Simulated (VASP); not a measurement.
**1T-HfTe2 monolayer and its bilayer**

What are the lattice, gap and band positions of 1T-HfTe2 monolayer, and what does a second sheet change?

Method: optB86b-vdW; plane waves and PAW (Hf, Te), in the first sound run; inputs show where later runs differ, in VASP 6.6.1.

## 1. Starting point

The cell holds 3 atoms: 1 Hf and 2 Te. Its edges and angles: a = 3.960 Å, b = 3.960 Å, c = 22.000 Å, α = 90.0°, β = 90.0°, γ = 120.0°. Vacuum lies along c.

## 2. Relaxing the monolayer

The sheet's cell relaxes in its plane with the atoms, while the vacuum is kept.

The input, INCAR:

```
SYSTEM = HfTe2
PREC = Normal
ENCUT = 350
EDIFF = 1E-06
NELM = 120
ISMEAR = 0
SIGMA = 0.03
LREAL = .FALSE.
ALGO = Normal
GGA = MK
AGGAC = 0
LUSE_VDW = .TRUE.
PARAM1 = 0.1234
PARAM2 = 1
LASPH = .TRUE.
NBANDS = 14
LORBIT = 11
LWAVE = .FALSE.
LCHARG = .FALSE.
KPAR = 4
IBRION = 2
NSW = 50
ISIF = 3
EDIFFG = -0.015
POTIM = 0.4
IDIPOL = 3
LDIPOL = .TRUE.
DIPOL = 0.5 0.5 0.5
LATTICE_CONSTRAINTS = .TRUE. .TRUE. .FALSE.
```

The input, POSCAR:

```
HfTe2
1.0
    3.9600000000      0.0000000000      0.0000000000
   -1.9800000000      3.4294605990      0.0000000000
    0.0000000000      0.0000000000     22.0000000000
Hf Te
1 2
Direct
    0.0000000000      0.0000000000      0.5000000000
    0.3333333333      0.6666666667      0.4181818182
    0.6666666667      0.3333333333      0.5818181818
```

The input, KPOINTS:

```
Automatic mesh
0
Gamma
9 9 1
0 0 0
```

The projector-augmented-wave data sets are Hf and Te (PBE family, release 64).

Started as:

```console
$ mpirun -np 4 vasp_std
```

The program printed:

```text
[banner, memory and clock lines left out]
running    4 mpi-ranks, on    1 nodes
 distrk:  each k-point on    1 cores,    4 groups
 distr:  one band on    1 cores,    1 groups

 POSCAR found type information on POSCAR HfTe
 POSCAR found :  2 types and       3 ions
|                                                                             |
|               ----> ADVICE to this user running VASP <----                  |
|                                                                             |
|     You have switched on vdW-DFT.                                           |
|     This routine was written and supplied by Jiri Klimes. We recommend      |
|     that you carefully read and cite the following publications:            |
|       J. Klimes, D.R. Bowler, A. Michelides                                 |
|          J. Phys.: Cond Matt. 22 022201 (2010)                              |
|       J. Klimes, D.R. Bowler, A. Michelides                                 |
|          Phys. Rev. B. 83, 195131 (2011)                                    |
|     and references therein.                                                 |
|                                                                             |

|                                                                             |
|               ----> ADVICE to this user running VASP <----                  |
|                                                                             |
|     You enforced a specific xc type in the INCAR file but a different       |
|     [... a line on the potential file left out ...]
|     I HOPE YOU KNOW WHAT YOU ARE DOING!                                     |
|                                                                             |

 LDA part: xc-table for (Slater+PW92), standard interpolation
 POSCAR, INCAR and KPOINTS ok, starting setup
 FFT: planning ... GRIDC
 FFT: planning ... GRID_SOFT
 FFT: planning ... GRID
 WAVECAR not read
 entering main loop
       N       E                     dE             d eps       ncg     rms          rms(c)
DAV:   1     0.757578283842E+02    0.75758E+02   -0.36501E+03   336   0.567E+02
DAV:   2    -0.588589663833E+01   -0.81644E+02   -0.75965E+02   594   0.112E+02
DAV:   3    -0.137958620344E+02   -0.79100E+01   -0.77914E+01   474   0.406E+01
DAV:   4    -0.140397302445E+02   -0.24387E+00   -0.24320E+00   462   0.869E+00
DAV:   5    -0.140497421271E+02   -0.10012E-01   -0.10007E-01   512   0.184E+00    0.104E+01
DAV:   6    -0.130739512970E+02    0.97579E+00   -0.17438E+00   450   0.657E+00    0.648E+00
DAV:   7    -0.129576276641E+02    0.11632E+00   -0.59824E-01   426   0.408E+00    0.139E+00
DAV:   8    -0.129507352520E+02    0.68924E-02   -0.44302E-02   462   0.116E+00    0.668E-01
DAV:   9    -0.129480558423E+02    0.26794E-02   -0.59027E-03   466   0.432E-01    0.300E-01
DAV:  10    -0.129466475121E+02    0.14083E-02   -0.13029E-03   450   0.193E-01    0.702E-02
DAV:  11    -0.129458060622E+02    0.84145E-03   -0.66864E-04   450   0.121E-01    0.605E-02
DAV:  12    -0.129454911580E+02    0.31490E-03   -0.56495E-05   486   0.389E-02    0.262E-02
DAV:  13    -0.129447610530E+02    0.73011E-03   -0.33292E-04   408   0.663E-02    0.208E-02
DAV:  14    -0.129446819992E+02    0.79054E-04   -0.16767E-05   444   0.228E-02    0.160E-02
DAV:  15    -0.129444798199E+02    0.20218E-03   -0.68710E-05   348   0.451E-02    0.104E-02
DAV:  16    -0.129444786016E+02    0.12182E-05   -0.42615E-05   342   0.363E-02    0.467E-03
DAV:  17    -0.129445251817E+02   -0.46580E-04   -0.25386E-05   384   0.198E-02    0.195E-03
DAV:  18    -0.129445551053E+02   -0.29924E-04   -0.46470E-06   390   0.731E-03    0.132E-03
DAV:  19    -0.129445580316E+02   -0.29263E-05   -0.15262E-07   340   0.192E-03    0.786E-04
DAV:  20    -0.129445586418E+02   -0.61025E-06   -0.50700E-07   332   0.248E-03
   1 F= -.12944559E+02 E0= -.12943987E+02  d E =-.129446E+02
 curvature:   0.00 expect dE= 0.000E+00 dE for cont linesearch  0.000E+00
 trial: gam= 0.00000 g(F)=  0.105E-01 g(S)=  0.282E-01 ort = 0.000E+00 (trialstep = 0.100E+01)
 search vector abs. value=  0.387E-01
 bond charge predicted
       N       E                     dE             d eps       ncg     rms          rms(c)
DAV:   2    -0.129687806914E+02    0.31221E-01   -0.79226E-02   440   0.180E+00    0.721E-01
DAV:   3    -0.129636633466E+02    0.51173E-02   -0.11675E-02   416   0.577E-01    0.380E-01
DAV:   4    -0.129610182932E+02    0.26451E-02   -0.50758E-03   398   0.371E-01    0.143E-01
DAV:   5    -0.129608329416E+02    0.18535E-03   -0.48042E-04   446   0.132E-01    0.811E-02
DAV:   6    -0.129607929536E+02    0.39988E-04   -0.11112E-04   430   0.526E-02    0.584E-02
DAV:   7    -0.129607765848E+02    0.16369E-04   -0.35581E-05   478   0.329E-02    0.189E-02
DAV:   8    -0.129607819330E+02   -0.53482E-05   -0.28380E-06   340   0.964E-03    0.878E-03
DAV:   9    -0.129607914186E+02   -0.94855E-05   -0.13095E-06   312   0.462E-03    0.146E-03
DAV:  10    -0.129608045070E+02   -0.13088E-04   -0.13193E-06   336   0.369E-03    0.842E-04
DAV:  11    -0.129608265190E+02   -0.22012E-04   -0.69971E-06   382   0.700E-03    0.143E-03
DAV:  12    -0.129608326295E+02   -0.61105E-05   -0.12189E-06   378   0.285E-03    0.132E-03
DAV:  13    -0.129608344507E+02   -0.18212E-05   -0.35739E-07   326   0.162E-03    0.582E-04
DAV:  14    -0.129608346938E+02   -0.24318E-06   -0.25655E-08   354   0.558E-04
   2 F= -.12960835E+02 E0= -.12960257E+02  d E =-.162761E-01
[...]
3 F= -.12961354E+02 E0= -.12960782E+02  d E =-.167953E-01
[...]
4 F= -.12961347E+02 E0= -.12960775E+02  d E =-.167884E-01
[...]
5 F= -.12961995E+02 E0= -.12961424E+02  d E =-.648308E-03
 ZBRENT: can't locate minimum, use default step
 trial-energy change:   -0.000648  1 .order   -0.000653   -0.000733   -0.000573
 step:   3.8690(harm=  4.4252)  dis= 0.01359  next Energy=   -12.963023 (dE=-0.168E-02)
 bond charge predicted
       N       E                     dE             d eps       ncg     rms          rms(c)
DAV:   1    -0.129638049028E+02   -0.18095E-02   -0.11662E-01   354   0.177E+00    0.151E-01
DAV:   2    -0.129632905949E+02    0.51431E-03   -0.46354E-03   402   0.374E-01    0.103E-01
DAV:   3    -0.129631018423E+02    0.18875E-03   -0.29654E-04   386   0.986E-02    0.551E-02
DAV:   4    -0.129629901094E+02    0.11173E-03   -0.12340E-04   420   0.542E-02    0.317E-02
DAV:   5    -0.129629635980E+02    0.26511E-04   -0.41067E-05   402   0.305E-02    0.297E-02
DAV:   6    -0.129629600487E+02    0.35493E-05   -0.50449E-06   546   0.125E-02    0.965E-03
DAV:   7    -0.129629608460E+02   -0.79727E-06   -0.82926E-07   270   0.484E-03
   6 F= -.12962961E+02 E0= -.12962390E+02  d E =-.161382E-02
 curvature:  -2.16 expect dE=-0.345E-04 dE for cont linesearch -0.213E-04
 trial: gam=-0.09238 g(F)=  0.149E-04 g(S)=  0.105E-05 ort = 0.865E-04 (trialstep = 0.155E+01)
 search vector abs. value=  0.647E-05
 reached required accuracy - stopping structural energy minimisation
```

Elapsed: 5.5 min, on 4 MPI ranks of Intel Xeon Platinum 8488C (Sapphire Rapids), shared host; peak memory 1.6 GiB.

The logs omit lines about the potential files and the build; timing stands in the text.

Parts of OUTCAR (step 2):

```text
ion  position               nearest neighbor table
   1  0.000  0.000  0.500-   2 2.91   3 2.91   3 2.91   2 2.91   3 2.91   2 2.91
   2  0.333  0.667  0.418-   1 2.91   1 2.91   1 2.91
   3  0.667  0.333  0.582-   1 2.91   1 2.91   1 2.91

  LATTYP: Found a hexagonal cell.
 ALAT       =     3.9600000000
 C/A-ratio  =     5.5555555556

 Subroutine GETGRP returns: Found 12 space group operations
 (whereof 12 operations were pure point group operations)

The static configuration has the point symmetry D_3d.

 Found     12 irreducible k-points:

   k-points           NKPTS =     12   k-points in BZ     NKDIM =     12   number of bands    NBANDS=     14

   dimension x,y,z NGX =    18 NGY =   18 NGZ =  108
   dimension x,y,z NGXF=    36 NGYF=   36 NGZF=  216

   ENCUT  =  350.0 eV  25.72 Ry    5.07 a.u.   6.04  6.04 33.56*2*pi/ulx,y,z

   NELECT =      16.0000    total number of electrons

 k-points in reciprocal lattice and weights: Automatic mesh
   0.00000000  0.00000000  0.00000000       0.012
   0.11111111 -0.00000000  0.00000000       0.074
   0.22222222 -0.00000000  0.00000000       0.074
   0.33333333 -0.00000000  0.00000000       0.074
   0.44444444 -0.00000000  0.00000000       0.074
   0.11111111  0.11111111  0.00000000       0.074
   0.22222222  0.11111111  0.00000000       0.148
   0.33333333  0.11111111  0.00000000       0.148
   0.44444444  0.11111111  0.00000000       0.074
   0.22222222  0.22222222  0.00000000       0.074
   0.33333333  0.22222222  0.00000000       0.148
   0.33333333  0.33333333  0.00000000       0.025

 dipolmoment           0.000000      0.000000      0.000000 electrons x Angstroem

 average (electrostatic) potential at core
       1 -43.9868       2 -95.6341       3 -95.6341

 E-fermi :  -1.7205

 k-point     1 :       0.0000    0.0000    0.0000
  band No.  band energies     occupation
    ...
      2     -12.7288      2.00000
      3      -6.2173      2.00000
      4      -3.7179      2.00000
      5      -3.7179      2.00000
      6      -3.1862      2.00000
      7      -1.2746      0.00000
      8      -1.2746      0.00000
      9      -0.7884      0.00000
     10      -0.7884      0.00000
     11      -0.7501      0.00000
    ...

 k-point     2 :       0.1111   -0.0000    0.0000
  band No.  band energies     occupation
    ...
      4      -4.2331      2.00000
      5      -3.6810      2.00000
      6      -2.8434      2.00000
      7      -2.4759      2.00000
      8      -1.8530      2.00000
      9      -0.8790      0.00000
     10      -0.2169      0.00000
     11      -0.2080      0.00000
     12       1.7406      0.00000
     13       2.2207      0.00000
    ...

 k-point     3 :       0.2222   -0.0000    0.0000
  band No.  band energies     occupation
    ...
      4      -4.8674      2.00000
      5      -4.0310      2.00000
      6      -3.6425      2.00000
      7      -2.7584      2.00000
      8      -2.4168      2.00000
      9      -1.2270      0.00000
     10       0.2213      0.00000
     11       0.2959      0.00000
     12       1.4552      0.00000
     13       2.2909      0.00000
    ...

Total vdW correction in eV:      3.7994422

  Total       -0.0063740     -0.0063740     -0.0748322      0.0000000     -0.0000000      0.0000000
  in kB       -0.0347275     -0.0347275     -0.4077100      0.0000000     -0.0000000      0.0000000
  external PRESSURE =      -0.1590550 kB  Pullay stress =       0.0000000 kB

  energy-cutoff  :      350.00
  volume of cell :      294.07
      direct lattice vectors                 reciprocal lattice vectors
     3.928684474  0.000000000  0.000000000     0.254538130  0.146957658  0.000000000
    -1.964342237  3.402340558  0.000000000     0.000000000  0.293915316  0.000000000
     0.000000000  0.000000000 22.000000000     0.000000000  0.000000000  0.045454545

 POSITION                                       TOTAL-FORCE (eV/Angst)
 -----------------------------------------------------------------------------------
      0.00000      0.00000     11.00000        -0.000000      0.000000      0.000000
     -0.00000      2.26823      9.22550         0.000000      0.000000      0.013913
      1.96434      1.13411     12.77450        -0.000000     -0.000000     -0.013913
 -----------------------------------------------------------------------------------
    total drift:                               -0.000000     -0.000000     -0.000000

  FREE ENERGIE OF THE ION-ELECTRON SYSTEM (eV)
  ---------------------------------------------------
  free  energy   TOTEN  =       -12.9629608460 eV

  energy  without entropy=      -12.9618181621  energy(sigma->0) =      -12.96238950

Total vdW correction in eV:      3.7995166

 reached required accuracy - stopping structural energy minimisation

 vacuum level on the upper side and lower side of the slab         2.579         2.579

 total charge
# of ion       s       p       d       tot
------------------------------------------
    1        0.465   0.509   1.880   2.854
    2        1.373   2.054   0.031   3.459
    3        1.373   2.054   0.031   3.459
--------------------------------------------------
tot          3.212   4.617   1.942   9.771

[... 3 further parts left out ...]
```

The PAW data sets were made with PBE, which is usual practice but a small mismatch for other functionals. The data set Hf keeps the semicore shell frozen, which is cheaper and a little less accurate. The run keeps the 12 symmetry operations of its start, so it cannot find a distortion of lower symmetry.

Relaxation path:

```csv
step,energy less that of the first step (eV),largest force (eV/Å),pressure (GPa),volume (Å³)
1,0.0000,0.3690,-0.62,298.77
2,-0.0163,0.0326,0.08,290.78
3,-0.0168,0.0846,-0.02,291.95
4,-0.0168,0.0906,-0.04,292.08
5,-0.0174,0.0713,-0.03,292.58
6,-0.0184,0.0139,-0.02,294.07
```

```csv
cell as run,before,after,change
a (Å),3.960,3.929,-0.8 %
b (Å),3.960,3.929,-0.8 %
```

The atoms that moved most (Å, along periodic axes as changes of fractional coordinates times the final cell, across vacuum about the mean position):

```csv
atom,dx,dy,dz,length
Te2,0.000,0.000,0.025,0.025
Te3,0.000,0.000,-0.025,0.025
```

Final coordinates:

```xyz
3
Lattice="3.9287 0.0000 0.0000 -1.9643 3.4023 0.0000 0.0000 0.0000 22.0000" Properties=species:S:1:pos:R:3
Hf    0.0000    0.0000   11.0000
Te    0.0000    2.2682    9.2255
Te    1.9643    1.1341   12.7745
```

Numbers from this step:

- electronic cycles: 58
- electrons: 16
- free energy (TOTEN): -12.96 eV
- energy at zero smearing: -12.96 eV
- Fermi energy: -1.720 eV
- metallic: yes
- dipole moment: 0, 0, 0 e·Å

The run ended after 6 ionic steps, 0.018 eV below its first step, once forces and stress met EDIFFG = -0.015.

(Part 1 of 5 ends here.)

[Lines on the potential files, build, host, timing and source positions are cut from VASP's logs without a mark.]

[Logs are printed without paths, hosts, clocks, repeated set-up lines and the standing remarks that a program may print on its own settings, such as how far it seeks lower states.]

[Hosts, paths, dates, database ids (printed as entryN), source tags and the programs' standing remarks are cut or masked in the printed files.]

[Runs that stopped without an error message from VASP are left out.]

[In band tables of VASP the shares of atoms and orbitals are scaled to a sum of 1 inside the atoms' spheres.]
